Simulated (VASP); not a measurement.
OSZICAR of a VASP run on Mg₂Ge (antifluorite):

**OSZICAR**
```
       N       E                     dE             d eps       ncg     rms          rms(c)
DAV:   1     0.710006389909E+02    0.71001E+02   -0.82356E+03   265   0.194E+03
DAV:   2    -0.147300069343E-01   -0.71015E+02   -0.68471E+02   265   0.371E+02
DAV:   3    -0.854909240426E+01   -0.85344E+01   -0.83837E+01   320   0.911E+01
DAV:   4    -0.877376250801E+01   -0.22467E+00   -0.22463E+00   290   0.161E+01
DAV:   5    -0.877871135751E+01   -0.49488E-02   -0.49488E-02   348   0.251E+00    0.320E+00
DAV:   6    -0.835338687893E+01    0.42532E+00   -0.61730E-01   310   0.439E+00    0.167E+00
DAV:   7    -0.827008978954E+01    0.83297E-01   -0.30224E-01   305   0.381E+00    0.555E-01
DAV:   8    -0.827117590956E+01   -0.10861E-02   -0.19237E-02   204   0.239E+00
   1 F= -.82711759E+01 E0= -.82711759E+01  d E =-.227654E-10
```

### Question
Which electronic solver shows in the log?

### Answer
It is blocked Davidson (ALGO = Normal, or the opening steps of other solvers). The INCAR had ALGO = Normal.

### Question
Can the final energy be trusted as converged?

### Answer
Only loosely. The run met its stopping criterion, but that criterion is coarse: the last step still changed the energy (dE = -0.10861E-02 eV), so the result should not be used for energy differences that small. It stopped with EDIFF = 1E-2, NELM = 100 (PBE GGA, plane waves, VASP's PBE PAW potentials (set 64)).

The compound is Mg2Ge in the antifluorite structure. The cell was not relaxed at this level. The run is one of a series of settings (EDIFF = 1E-2 against the base run), some of them coarse on purpose.
